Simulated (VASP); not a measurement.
OSZICAR of a VASP run on GeTe (relaxed from the alpha-GeTe structure, space group R3m):

File OSZICAR:
```
       N       E                     dE             d eps       ncg     rms          rms(c)
DAV:   1     0.122838831069E+03    0.12284E+03   -0.85730E+03  5712   0.246E+03
DAV:   2    -0.166180505788E+02   -0.13946E+03   -0.13482E+03  4836   0.634E+02
DAV:   3    -0.406883920047E+02   -0.24070E+02   -0.23735E+02  5616   0.153E+02
DAV:   4    -0.417727844769E+02   -0.10844E+01   -0.10822E+01  5400   0.378E+01
DAV:   5    -0.417992020717E+02   -0.26418E-01   -0.26415E-01  5568   0.645E+00    0.538E+00
DAV:   6    -0.393963254616E+02    0.24029E+01   -0.34477E-01  4940   0.891E+00    0.385E+00
DAV:   7    -0.392723247198E+02    0.12400E+00   -0.36653E-01  4784   0.627E+00    0.165E+00
DAV:   8    -0.394498001991E+02   -0.17748E+00   -0.23093E-01  4716   0.318E+00    0.228E-01
DAV:   9    -0.394541275269E+02   -0.43273E-02   -0.81610E-03  5500   0.905E-01    0.198E-01
DAV:  10    -0.394547879999E+02   -0.66047E-03   -0.29409E-04  5892   0.143E-01    0.210E-01
DAV:  11    -0.394543576169E+02    0.43038E-03   -0.16215E-04  4920   0.166E-01    0.169E-01
DAV:  12    -0.394554965502E+02   -0.11389E-02   -0.35262E-03  4712   0.443E-01    0.112E-01
DAV:  13    -0.394556385334E+02   -0.14198E-03   -0.49919E-04  4756   0.186E-01    0.120E-01
DAV:  14    -0.394556379975E+02    0.53590E-06   -0.11974E-05  5040   0.297E-02    0.133E-01
DAV:  15    -0.394556414638E+02   -0.34662E-05   -0.64605E-06  5000   0.341E-02    0.100E-01
DAV:  16    -0.394556431614E+02   -0.16976E-05   -0.14433E-05  5048   0.532E-02    0.505E-02
DAV:  17    -0.394556456195E+02   -0.24581E-05   -0.34891E-06  4040   0.170E-02    0.508E-02
DAV:  18    -0.394556444691E+02    0.11505E-05   -0.20239E-06  4068   0.106E-02    0.390E-02
DAV:  19    -0.394556460170E+02   -0.15479E-05   -0.86613E-07  3320   0.126E-02    0.242E-02
DAV:  20    -0.394556456994E+02    0.31754E-06   -0.46743E-07  2368   0.110E-02
   1 F= -.39455646E+02 E0= -.39455646E+02  d E =-.419675E-17  mag=    -0.0000    -0.0000     0.0000
       N       E                     dE             ncg
```

Q: Which electronic solver shows in the log?

A: It is blocked Davidson (ALGO = Normal, or the opening steps of other solvers). The INCAR had ALGO = Normal.

Q: How was spin treated?

A: With non-collinear spinors: mag has three components.

Q: Can the final energy be trusted as converged?

A: The run converged. It stopped with EDIFF = 1E-6, NELM = 100 (r2SCAN meta-GGA with spin-orbit coupling, plane waves, VASP's PBE PAW potentials (set 64)).

The structure is GeTe's own alpha phase (R3m), the ferroelectric rhombohedral one. It was relaxed first.
